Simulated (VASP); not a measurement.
Runs of VASP 6.6.1 on InCl. The structure is cubic, space group F-43m (No. 216). The conventional cell has a = 7.060 Å, b = 7.060 Å, c = 7.060 Å, α = 90.00°, β = 90.00°, γ = 90.00°. In (site symmetry -43m) is surrounded by 4 Cl at 3.06 Å. Cl (site symmetry -43m) has 4 In at 3.06 Å as nearest neighbours. The cell comes from a database or a generator and needn't be the stable form of this composition.

```csv
cell,k mesh,smearing,gap on the mesh (eV),pressure (GPa)
"F-43m, 43.99 Å³/atom",8 × 8 × 8,gaussian 0.02 eV,2.34,-0.5
"F-43m, 27.52 Å³/atom",6 × 6 × 6,gaussian 0.05 eV,(b),16.7
"F-43m, 39.16 Å³/atom",4 × 4 × 4,gaussian 0.05 eV,1.91,(c)
"F-43m, 41.16 Å³/atom",8 × 8 × 8,gaussian 0.02 eV,(a),0.4
```

Alike in all rows: task single point; level PBEsol; potentials or basis VASP PAW PBE potentials, release 64 (In_d, Cl); no spin polarisation; cutoff (eV) 520.

Question: Fill in the values left out.

Answer: (a) 2.10; (b) 0.19; (c) 1.4.

Caveats: spin-orbit coupling is left out, which moves the levels of the heavy elements; the PAW data sets were made with another functional, which shifts forces and pressure a little (some runs); so large a pressure means that the cell lies far from this level's equilibrium, or that cutoff or potentials fall short (some runs); the potentials were made for another functional, which shifts forces and pressure (some runs).

A k mesh can miss the band edges, and the runs leave out spin-orbit coupling on In.

Cost: 4 timed runs behind this (PBEsol single point; inputs of 2 atoms) took 9.7 to 39 s of wall time each, on one MPI rank of Intel Xeon Platinum 8559C (Emerald Rapids). Launch command: `mpirun -np 1 vasp_std > vasp.out`. The hosts were shared with other jobs, which can slow a run.
